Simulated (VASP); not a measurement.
VASP input:

File POSCAR:
```
TaC
1
    0.0000000000     2.2300000000     2.2300000000
    2.2300000000     0.0000000000     2.2300000000
    2.2300000000     2.2300000000     0.0000000000
Ta C
1 1
Direct
  0.0000000000   0.0000000000   0.0000000000
  0.5000000000   0.5000000000   0.5000000000
```

KPOINTS:
```
Automatic mesh
0
Gamma
11 11 11
0 0 0
```

### INCAR
```
SYSTEM = TaC
PREC = Accurate
ENCUT = 520
EDIFF = 1E-6
NELM = 100
ALGO = Normal
LREAL = .FALSE.
LASPH = .TRUE.
ISMEAR = 1
SIGMA = 0.1
GGA = PE
LMAXMIX = 6
LWAVE = .FALSE.
LCHARG = .FALSE.
ISIF = 2
IBRION = 0
NSW = 3
TEBEG = 300
```

POTCAR, in this order: Ta_pv C (PBE.64 set). Program: vasp_std.

What VASP printed:

Task: Read input and log: which fault does this run have?
A. molecular dynamics (IBRION = 0) was asked for without POTIM
B. LDAUL, LDAUU and LDAUJ hold more entries than there are species
C. POTCAR lists the elements in another order than POSCAR
D. selective dynamics freezes every atom

Result: A, molecular dynamics (IBRION = 0) was asked for without POTIM. VASP stops with an error: Fatal error! IBRION=0, but no entry for POTIM on file INCAR. MUST be specified! ----> I REFUSE TO CONTINUE WITH THIS SICK JOB ... BYE!!! <----

To mend it, set POTIM to the time step in fs (1 to 2 fs suits most solids). The plain static run on this cell (PBE GGA, plane waves, VASP's PBE PAW potentials (set 64)) converges, and its OSZICAR ends with
```
   1 F= -.22196750E+02 E0= -.22196715E+02  d E =-.105790E-03
```

The compound is TaC in the rock salt structure. The cell was not relaxed at this level.
